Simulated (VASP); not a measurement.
VASP runs on SiRu (space group P2_13) share one base input (PBE GGA, plane waves, VASP's PBE PAW potentials (set 64)) and change the settings named in each case.

INCAR:
```
NELM  =  100
SIGMA  =  0.05
LREAL  =  .False.
LCHARG  =  .False.
LASPH  =  .True.   # aspherical one-centre terms
PREC  =  Accurate
ALGO  =  Normal   # blocked Davidson
GGA  =  PE
SYSTEM  =  SiRu
ISMEAR  =  -1   # Fermi-Dirac
LMAXMIX  =  4   # l cut-off of mixed one-centre charges
ENCUT  =  300   # plane-wave cut-off (eV)
LWAVE  =  .False.
ISIF  =  2
EDIFF  =  1E-6
```

### POSCAR
```
SiRu
1
    4.7486230000     0.0000000000     0.0000000000
    0.0000000000     4.7486230000     0.0000000000
    0.0000000000     0.0000000000     4.7486230000
Si Ru
4 4
Direct
  0.1624200000   0.3375800000   0.6624200000
  0.3375800000   0.6624200000   0.1624200000
  0.6624200000   0.1624200000   0.3375800000
  0.8375800000   0.8375800000   0.8375800000
  0.8705900000   0.6294100000   0.3705900000
  0.6294100000   0.3705900000   0.8705900000
  0.3705900000   0.8705900000   0.6294100000
  0.1294100000   0.1294100000   0.1294100000
```

**KPOINTS**
```
Automatic mesh
0
Gamma
7 7 7
0 0 0
```

POTCAR, in this order: Si Ru_pv (PBE.64 set). Program: vasp_std.

The input is changed, and against the base run the energy per atom (σ→0) drops by 0.003 eV/atom; the pressure falls by 0.11 GPa; the largest force drops by 0.007 eV/Å; the band gap stays essentially unchanged. What was changed between the two runs?
(A) ENCUT = 270
(B) ENCUT = 390
(C) ENCUT = 180
(D) ENCUT = 120

B, ENCUT = 390

A larger plane-wave basis lowers the energy. The stress at 300 eV still carries a basis-set error, as the change in pressure shows.

The structure comes from a computed database's SiRu entry; how it stands against other phases isn't given here. The cell was not relaxed at this level, forces remain on its atoms, and it may have been scaled.
